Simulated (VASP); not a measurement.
Calculation: PBEsol GGA, VASP's PBE PAW potentials (set 64) (plane waves; VASP).

VASP ran on this input.

**INCAR**
```
SYSTEM = MoSe2
PREC = Accurate; ENCUT = 400; LREAL = .FALSE.
LASPH = .TRUE.; NBANDS = 93
EDIFF = 1E-7; NELM = 100; ALGO = Normal
LMAXMIX = 4
ISMEAR = 0; SIGMA = 0.01
GGA = PS
LWAVE = .FALSE.; LCHARG = .FALSE.; NEDOS = 1001
LOPTICS = .TRUE.; CSHIFT = 0.1
```

File POSCAR:
```
MoSe2
3.2684350
  0.4999999677  -0.8660254742   0.0000000000
  0.4999999677   0.8660254742   0.0000000000
  0.0000000000   0.0000000000   3.9593801706
Mo Se
2 4
Cartesian
  0.4999999677   0.2886757354   0.9898450427
  0.4999999677  -0.2886757354   2.9695351280
  0.4999999677   0.2886757354   3.4796041587
  0.4999999677  -0.2886757354   1.4999140734
  0.4999999677  -0.2886757354   0.4797760119
  0.4999999677   0.2886757354   2.4594660972
```

File KPOINTS:
```
Automatic mesh
0
Gamma
18 18 4
0 0 0
```

POTCAR, in this order: Mo_sv Se (PBE.64 set). Program: vasp_std.

Without a dispersion term in the relaxation, distances and binding between the weakly bound layers, chains or molecules are unreliable, and so is what depends on them.

Q: What does the run give for the energy per atom (σ→0)?

A: 
The energy per atom (σ→0) comes out as -695.6 kJ/mol of atoms.

File OSZICAR:
```
...
DAV:  10    -0.432558437297E+02   -0.19732E-04   -0.59104E-04 23116   0.964E-02    0.174E-01
DAV:  11    -0.432559100703E+02   -0.66341E-04   -0.19024E-04 23462   0.346E-02    0.383E-02
DAV:  12    -0.432559062929E+02    0.37774E-05   -0.97209E-06 23674   0.991E-03    0.185E-02
DAV:  13    -0.432559087193E+02   -0.24264E-05   -0.27190E-06 23852   0.486E-03    0.732E-03
DAV:  14    -0.432559088221E+02   -0.10280E-06   -0.43056E-07 22664   0.159E-03    0.312E-03
DAV:  15    -0.432559088021E+02    0.20010E-07   -0.50651E-08 20543   0.617E-04
   1 F= -.43255909E+02 E0= -.43255909E+02  d E =-.638802E-22
 imaginary and real dielectric function
```

The compound is MoSe2 in the 2H layered structure. It was relaxed first.
